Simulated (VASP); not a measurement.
# Zn2SeS (P-4m2) in VASP: G0W0 quasiparticle levels with LDA

Aim: the G0W0 quasiparticle levels of Zn2SeS with LDA.

Everything below comes from runs of VASP 6.6.1. Logs are shortened: lines on timing, memory, paths and dates and some standing lists are left out, and cuts for length are marked.

### Step 1. The cell of the first run

Symmetry: P-4m2, No. 115, tetragonal system. The conventional cell has a = 3.909 Å, b = 3.909 Å, c = 5.523 Å, α = 90.00°, β = 90.00°, γ = 90.00°. Within 3.1 Å of S (site symmetry -4m2) lie 4 Zn at 2.35 Å. Zn (site symmetry 2mm) has 2 S at 2.35 Å and 2 Se at 2.43 Å within 3.1 Å. Within 3.2 Å of Se (site symmetry -4m2) lie 4 Zn at 2.43 Å.

### Step 2. G0W0 quasiparticle levels, LDA

POSCAR

```
Zn2SeS
1.0
    3.9090676328      0.0000000000      0.0000000000
    0.0000000000      3.9090676328      0.0000000000
    0.0000000000      0.0000000000      5.5226618231
S Zn Se
1 2 1
Direct
    0.0000000000      0.0000000000      0.0000000000
    0.0000000000      0.5000000000      0.7629141167
    0.5000000000      0.0000000000      0.2370858833
    0.5000000000      0.5000000000      0.5000000000
```

INCAR.step1

```
PREC     = Accurate       # precision mode
ENCUT    = 500            # plane-wave cutoff, eV
EDIFF    = 1E-8           # SCF threshold, eV
ISMEAR   = 0              # smearing method
SIGMA    = 0.01           # smearing width, eV
LREAL    = F              # projectors in reciprocal space
LASPH    = T              # aspherical terms in the spheres
NELM     = 60             # most SCF steps
ALGO     = Normal         # electronic algorithm
LWAVE    = T              # write WAVECAR
LCHARG   = F              # write CHGCAR
```

INCAR.step2

```
PREC     = Accurate       # precision mode
ENCUT    = 500            # plane-wave cutoff, eV
EDIFF    = 1E-8           # SCF threshold, eV
ISMEAR   = 0              # smearing method
SIGMA    = 0.01           # smearing width, eV
LREAL    = F              # projectors in reciprocal space
LASPH    = T              # aspherical terms in the spheres
NELM     = 1              # most SCF steps
ALGO     = Exact          # electronic algorithm
LWAVE    = T              # write WAVECAR
LCHARG   = F              # write CHGCAR
NBANDS   = 335            # bands
LOPTICS  = T              # frequency-dependent dielectric function
ISTART   = 1
```

INCAR.step3

```
PREC     = Accurate       # precision mode
ENCUT    = 500            # plane-wave cutoff, eV
EDIFF    = 1E-8           # SCF threshold, eV
ISMEAR   = 0              # smearing method
SIGMA    = 0.01           # smearing width, eV
LREAL    = F              # projectors in reciprocal space
LASPH    = T              # aspherical terms in the spheres
ALGO     = EVGW0          # electronic algorithm
LWAVE    = F              # write WAVECAR
LCHARG   = F              # write CHGCAR
NELMGW   = 1            
NBANDS   = 335            # bands
ENCUTGW  = 140.0          # cutoff of the response function
NOMEGA   = 96             # frequency points
PRECFOCK = Fast         
ISTART   = 1            
NBANDSGW = 26           
OMEGAMAX = 20
```

KPOINTS

```
Automatic mesh
0
Gamma
  4 4 2
```

Potentials or basis: VASP PAW LDA potentials, release 64 (S_GW, Zn_GW, Se_GW).

On the command line:

```bash
> cat potpaw_LDA.64/S_GW/POTCAR potpaw_LDA.64/Zn_GW/POTCAR potpaw_LDA.64/Se_GW/POTCAR > POTCAR
> cp INCAR.step1 INCAR
> mpirun -np 1 vasp_std > vasp.out
> cp INCAR.step2 INCAR
> mpirun -np 1 vasp_std > vasp.out
> cp INCAR.step3 INCAR
> mpirun -np 1 vasp_std > vasp.out
```

OUTCAR:

```text
PREC = Accurate
   ENCUT = 500
   EDIFF = 1E-8
   ISMEAR = 0
   LREAL = F
   LASPH = T
   NELMGW = 1
   ENCUTGW = 140.0
   PRECFOCK = Fast
   ISTART = 1

 ion  position               nearest neighbor table
   1  0.000  0.000  0.000-   2 2.35   3 2.35   2 2.35   3 2.35
   2  0.000  0.500  0.763-   1 2.35   1 2.35   4 2.43   4 2.43
   3  0.500  0.000  0.237-   1 2.35   1 2.35   4 2.43   4 2.43
   4  0.500  0.500  0.500-   2 2.43   3 2.43   3 2.43   2 2.43

  LATTYP: Found a simple tetragonal cell.
 ALAT       =     3.9090676328
 C/A-ratio  =     1.4127823670

  Lattice vectors:

 A1 = (   3.9090676328,   0.0000000000,   0.0000000000)
 A2 = (   0.0000000000,   3.9090676328,   0.0000000000)
 A3 = (   0.0000000000,   0.0000000000,   5.5226618231)

Analysis of symmetry for initial positions (statically):
=====================================================================
 Subroutine PRICEL returns:
 Original cell was already a primitive cell.

 Routine SETGRP: Setting up the symmetry group for a
 simple tetragonal supercell.

 Subroutine GETGRP returns: Found  8 space group operations
 (whereof  8 operations were pure point group operations)
 out of a pool of 16 trial point group operations.

The static configuration has the point symmetry D_2d.

Analysis of symmetry for dynamics (positions and initial velocities):
=====================================================================
 Subroutine PRICEL returns:
 Original cell was already a primitive cell.

 Routine SETGRP: Setting up the symmetry group for a
 simple tetragonal supercell.

 Subroutine GETGRP returns: Found  8 space group operations
 (whereof  8 operations were pure point group operations)
 out of a pool of 16 trial point group operations.

The dynamic configuration has the point symmetry D_2d.

 Subroutine INISYM returns: Found  8 space group operations
 (whereof  8 operations are pure point group operations),
 and found     1 'primitive' translations

----------------------------------------------------------------------------------------

                                     Primitive cell

  volume of cell :      84.3907

  direct lattice vectors                    reciprocal lattice vectors
     3.909067633  0.000000000  0.000000000     0.255815477  0.000000000  0.000000000
     0.000000000  3.909067633  0.000000000     0.000000000  0.255815477  0.000000000
     0.000000000  0.000000000  5.522661823     0.000000000  0.000000000  0.181072105

  length of vectors
     3.909067633  3.909067633  5.522661823     0.255815477  0.255815477  0.181072105

  position of ions in fractional coordinates (direct lattice)
     0.000000000  0.000000000  0.000000000
     0.000000000  0.500000000  0.762914117
     0.500000000  0.000000000  0.237085883
     0.500000000  0.500000000  0.500000000

  ion indices of the primitive-cell ions
   primitive index   ion index
                 1           1
                 2           2
                 3           3
                 4           4

----------------------------------------------------------------------------------------

 KPOINTS: Automatic mesh

Automatic generation of k-mesh.
 Grid dimensions read from file:
 generate k-points for:    4    4    2

 Generating k-lattice:

  Cartesian coordinates                     Fractional coordinates (reciprocal lattice)
     0.063953869  0.000000000  0.000000000     0.250000000  0.000000000  0.000000000
     0.000000000  0.063953869  0.000000000     0.000000000  0.250000000  0.000000000
     0.000000000  0.000000000  0.090536052     0.000000000  0.000000000  0.500000000

  Length of vectors
     0.063953869  0.063953869  0.090536052

  Shift w.r.t. Gamma in fractional coordinates (k-lattice)
     0.000000000  0.000000000  0.000000000

 Subroutine IBZKPT returns following result:
 ===========================================

 Found     12 irreducible k-points:

 Following reciprocal coordinates:
            Coordinates               Weight
  0.000000  0.000000  0.000000      1.000000
  0.250000  0.000000  0.000000      4.000000
  0.500000  0.000000  0.000000      2.000000
  0.250000  0.250000  0.000000      4.000000
  0.500000  0.250000  0.000000      4.000000
  0.500000  0.500000  0.000000      1.000000
  0.000000  0.000000  0.500000      1.000000
  0.250000  0.000000  0.500000      4.000000
  0.500000  0.000000  0.500000      2.000000
  0.250000  0.250000  0.500000      4.000000
  0.500000  0.250000  0.500000      4.000000
  0.500000  0.500000  0.500000      1.000000
   k-points           NKPTS =     12   k-points in BZ     NKDIM =     32   number of bands    NBANDS=    335
   number of dos      NEDOS =    301   number of ions     NIONS =      4
   total plane-waves  NPLWV =  36000
   dimension x,y,z NGX =    30 NGY =   30 NGZ =   40
   dimension x,y,z NGXF=    60 NGYF=   60 NGZF=   80
   ions per type =               1   2   1
   NGX,Y,Z   is equivalent  to a cutoff of  12.76, 12.76, 12.04 a.u.
   NGXF,Y,Z  is equivalent  to a cutoff of  25.52, 25.52, 24.08 a.u.
 SYSTEM =  unknown system
   PREC   = accura    normal or accurate (medium, high low for compatibility)
   ISTART =      1    job   : 0-new  1-cont  2-samecut
   ICHARG =      0    charge: 1-file 2-atom 10-const
   ISPIN  =      1    spin polarized calculation?
   LNONCOLLINEAR =      F non collinear calculations
   LSORBIT =      F    spin-orbit coupling
   LASPH  =      T    aspherical Exc in radial PAW
   ENCUT  =  500.0 eV  36.75 Ry    6.06 a.u.   7.13  7.13 10.07*2*pi/ulx,y,z
   NELM   =     60;   NELMIN=  2; NELMDL=  0     # of ELM steps
   EDIFF  = 0.1E-07   stopping-criterion for ELM
   LREAL  =      F    real-space projection
   EDIFFG = 0.1E-06   stopping-criterion for IOM
   NSW    =      0    number of steps for IOM
   IBRION =     -1    ionic relax: 0-MD 1-quasi-New 2-CG
   NFREE  =      0    steps in history (QN), initial steepest desc. (CG)
   ISIF   =      0    stress and relaxation
   ISYM   =      3    0-nonsym 1-usesym 2-fastsym
   POTIM  = 0.5000    time-step for ionic-motion
   TEBEG  =    0.0;   TEEND  =   0.0 temperature during run
   PSTRESS=    0.0 pullay stress
   NELECT =      36.0000    total number of electrons
   NUPDOWN=      -1.0000    fix difference up-down
   EMIN   =  10.00;   EMAX   =-10.00  energy-range for DOS
   EFERMI =   0.00;   METHOD = LEGACY
   ISMEAR =     0;   SIGMA  =   0.01  broadening in eV -4-tet -1-fermi 0-gaus
   EFERMI_NEDOS =   21; number of points for ismear=-14 and -15
   IALGO  =     38    algorithm
   IMIX   =      4    mixing-type and parameters
     AMIX     =   0.40;   BMIX     =  1.00
     AMIX_MAG =   1.60;   BMIX_MAG =  1.00
  volume/ion in A,a.u.               =      21.10       142.37
  Fermi-wavevector in a.u.,A,eV,Ry     =   1.232378  2.328857 20.663935  1.518756
  Thomas-Fermi vector in A             =   2.367151
   LORBIT       =      0    0 simple, 1 ext, 2 COOP (PROOUT), +10 PAW based schemes
   GGA     = CA    functional components
   LHFCALC =     T    Hartree Fock is set to
   PRECFOCK=fast      Normal, Fast or Accurate (Low or Medium for compatibility)
   ENCUT4O =  -1.0   cutoff for four orbital integrals eV
   NKREDX  =     1    reduce k-point grid by
   NKREDY  =     1    reduce k-point grid by
   NKREDZ  =     1    reduce k-point grid by
   AEXX    =    1.0000 exact exchange contribution
   HFSCREEN=    0.0000 screening length (either q_TF or 0.3 A-1)
   HFSCREENC=   0.0000 screening length for correlation (either q_TF or 0.3 A-1)
   ENCUTFOCK=  -1.0 apply spherical cutoff to Coloumb kernel
   IVDW    =     0    specifies the selected vdW correction
   LEPSILON=     F    determine dielectric tensor
   LRPA    =     F    only Hartree local field effects (RPA)
   LRPAFORCE           =     F    calculate RPA forces
   ENCUTGW             = 140.0    cutoff for response function in eV
   ENCUTGWSOFT         = 112.0    soft cutoff for Coulomb kernel in GW response function in eV
   ENCUTLF             =  -1.0    cutoff for local field effects
   NELMGW              =     1    number of iterations in solving QP/BSE equation
   NELMHF              =     1    number of iterations in the inner HF iteration
   NKREDLFX            =     1    NKREDLFY  =   1   NKREDLFZ  =   1
 non-spin polarized calculation
 Gauss-broadening in eV      SIGMA  =   0.01
  energy-cutoff  :      500.00
  volume of cell :       84.39
 maximum number of plane-waves:      2180
 NGX is ok and might be reduce to    30
  NGX = 16; NGY = 16; NGZ = 24
   NGX = 15   NGY = 15   NGZ = 21
 maximum number of plane-waves:       330

 QP shifts <psi_nk| G(iteration)W_0 |psi_nk>: iteration 1
 for sc-GW calculations column KS-energies equals QP-energies in previous step
 and V_xc(KS)=  KS-energies - (<T + V_ion + V_H > + <T+V_H+V_ion>^1  + <V_x>^1)

 k-point   1 :       0.0000    0.0000    0.0000
  band No.  KS-energies  QP-energies   sigma(KS)   V_xc(KS)     V^pw_x(r,r')   Z            occupation Imag(sigma)

      1     -10.3668     -10.7187     -13.3060     -12.7512     -20.3569       0.6343       2.0000       1.0425
      2      -9.1844      -9.5857     -14.3228     -13.7228     -21.0963       0.6688       2.0000       0.9188
      3      -3.7857      -5.1516     -21.0765     -19.0341     -29.4052       0.6688       2.0000       0.1583
      4      -3.7631      -5.2048     -21.9585     -19.7982     -30.6736       0.6673       2.0000       0.1458
      5      -3.7631      -5.2048     -21.9585     -19.7982     -30.6736       0.6673       2.0000       0.1458
      6      -3.7174      -5.1179     -21.1832     -19.0992     -29.5272       0.6720       2.0000       0.1529
[... 18 lines left out ...]
     25      13.3689      13.8867      -8.2507      -8.9554      -2.6723       0.7347       0.0000      -0.2671
     26      13.5091      14.0579     -10.3519     -11.1189      -4.5678       0.7155       0.0000      -0.3114

 k-point   2 :       0.2500    0.0000    0.0000
  band No.  KS-energies  QP-energies   sigma(KS)   V_xc(KS)     V^pw_x(r,r')   Z            occupation Imag(sigma)

      1     -10.0833     -10.4495     -13.4974     -12.9261     -20.4467       0.6409       2.0000       1.0199
      2      -9.2067      -9.6034     -14.3138     -13.7119     -21.0979       0.6591       2.0000       0.9134
      3      -3.7466      -5.1504     -21.4583     -19.3597     -29.9371       0.6689       2.0000       0.1513
      4      -3.7263      -5.1728     -22.0310     -19.8662     -30.7639       0.6682       2.0000       0.1453
      5      -3.7070      -5.1325     -21.8709     -19.7377     -30.5417       0.6683       2.0000       0.1484
      6      -3.6633      -5.0898     -21.5265     -19.4040     -30.0075       0.6721       2.0000       0.1494
[... 288 lines left out ...]
     25      11.5531      12.0697     -10.2537     -10.9593      -5.2909       0.7320       0.0000      -0.1671
     26      11.6220      12.0763     -10.0974     -10.7167      -5.1269       0.7335       0.0000      -0.1678

 k-point  12 :       0.5000    0.5000    0.5000
  band No.  KS-energies  QP-energies   sigma(KS)   V_xc(KS)     V^pw_x(r,r')   Z            occupation Imag(sigma)

      1      -9.1863      -9.5495     -13.9928     -13.4574     -20.4254       0.6785       2.0000       0.9139
      2      -9.1701      -9.5801     -14.6236     -13.9914     -21.7524       0.6486       2.0000       0.9149
      3      -3.6440      -5.0642     -21.6159     -19.5014     -30.1219       0.6717       2.0000       0.1478
      4      -3.6440      -5.0642     -21.6159     -19.5014     -30.1219       0.6717       2.0000       0.1478
      5      -3.5462      -5.0477     -22.5836     -20.3467     -31.5399       0.6713       2.0000       0.1410
      6      -3.4935      -4.9882     -22.6734     -20.4444     -31.6606       0.6706       2.0000       0.1403
[... 18 lines left out ...]
     25      10.6589      11.0696      -9.3395      -9.8872      -4.7847       0.7498       0.0000      -0.1182
     26      10.6589      11.0696      -9.3395      -9.8872      -4.7847       0.7498       0.0000      -0.1182
```

It took 11 min on 1 thread of Intel Xeon 6975P-C (Granite Rapids), shared host; peak memory 1.5 GiB.

What came out:

- Quasiparticle gap: 2.64 eV
- Least direct quasiparticle gap: 2.64 eV
- Band gap of the starting levels on the mesh: 1.39 eV
- Least direct gap of the starting levels on the mesh: 1.39 eV

Caveat: the k points lie up to 0.57 Å⁻¹ apart; bands, screening cutoff and mesh are small and nothing is extrapolated, so the quasiparticle values aren't converged.
